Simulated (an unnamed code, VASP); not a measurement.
**Two plane-wave programs on Si3As**

The input INCAR:

```
SYSTEM = Si3As
PREC = Accurate
ENCUT = 600
EDIFF = 1E-6
ISMEAR = 0
SIGMA = 0.1
LREAL = .False.
LASPH = .True.
NELM = 100
ALGO = Normal
ISIF = 3
LWAVE = .False.
LCHARG = .False.
GGA = PE
IBRION = 2
NSW = 90
EDIFFG = -0.04
```

KPOINTS

```
Automatic mesh
0
Gamma
  4 4 4
  0 0 0
```

Contents of POSCAR:

```
Si3As
1.0
   -2.7338143800      2.7338143800      2.7338143800
    2.7338143800     -2.7338143800      2.7338143800
    2.7338143800      2.7338143800     -2.7338143800
Si As
3 1
Direct
    0.0000000000      0.5000000000      0.5000000000
    0.5000000000      0.0000000000      0.5000000000
    0.5000000000      0.5000000000      0.0000000000
    0.0000000000      0.0000000000      0.0000000000
```

Input for the unnamed code:

```yaml
crystal:
  lattice:
    - [-2.73381438, 2.73381438, 2.73381438]
    - [2.73381438, -2.73381438, 2.73381438]
    - [2.73381438, 2.73381438, -2.73381438]
  atoms:
    - { symbol: Si, position: [0.0, 0.5, 0.5] }
    - { symbol: Si, position: [0.5, 0.0, 0.5] }
    - { symbol: Si, position: [0.5, 0.5, 0.0] }
    - { symbol: As, position: [0.0, 0.0, 0.0] }
basis:
  ecutwfc: 420
kpoints:
  mp_grid: { grid: [4, 4, 4] }
hamiltonian:
  xc: pbe
scf:
  occupations: { method: gaussian, width: 0.1 }
  lower_state_search: "off"
output:
  forces: true
  stress: true
  eigenvalues: true
relax:
  adjacent_minimum: "off"
  f_tol: 0.04
  max_steps: 70
  cell: { stress_tol: 0.4 }
```

Alike in both runs: task relaxation of cell and atoms; functional PBE; k mesh 4 × 4 × 4; occupations gaussian, width 0.1 eV; no spin polarisation.

|  | VASP | unnamed code |
| --- | --- | --- |
| version | VASP 6.6.1 | unnamed code |
| potentials or method | VASP PAW PBE potentials, release 64 (Si, As) | scalar-relativistic, plane waves, PAW |
| plane-wave cutoff (eV) | 600 | 420 |
| valence electrons in the cell | 17 | 27 |

VASP gave:

| Item | Value |
| --- | --- |
| gap on the k mesh at the Fermi level, each at its own relaxed structure (eV) | none |
| relaxed volume (Å³/atom) | 17.08 |
| relaxed cell length with the largest relative difference (Å) | 4.460 |
| energy change over the relaxation (meV/atom) | -134 |

Question: Estimate the unnamed code's values.

Answer: gap on the k mesh at the Fermi level, each at its own relaxed structure (eV): none; relaxed volume (Å³/atom): 17.09; relaxed cell length with the largest relative difference (Å): 4.461; energy change over the relaxation (meV/atom): -135.

A gap of «none» marks a metal or a gap that the smearing closes. The two sets of potentials don't hold the same shells in valence.

Caveats: the k mesh is coarse (spacing up to 0.41 Å⁻¹), so the values aren't converged; the volume moved by over 15 % (VASP).

Time and hardware:

|  | unnamed code | VASP |
| --- | --- | --- |
| wall time | 9.8 s | not given |
| run on | 1 thread | 1 core |
| processor | Arm Neoverse N1 | Intel Xeon Platinum 8259CL (Skylake/Cascade Lake) |
| launch command | `dft run input.yaml --threads 1 --pin off --max-ram 2048MiB --backend cpu --events-out ev --progress --plain --runs-dir out` | `mpirun -np 1 vasp_std > vasp.out` |

Each run was timed once on a shared host, so it is rough. The unnamed code's time covers its whole relaxation, of 5 steps. The unnamed code was a development build.
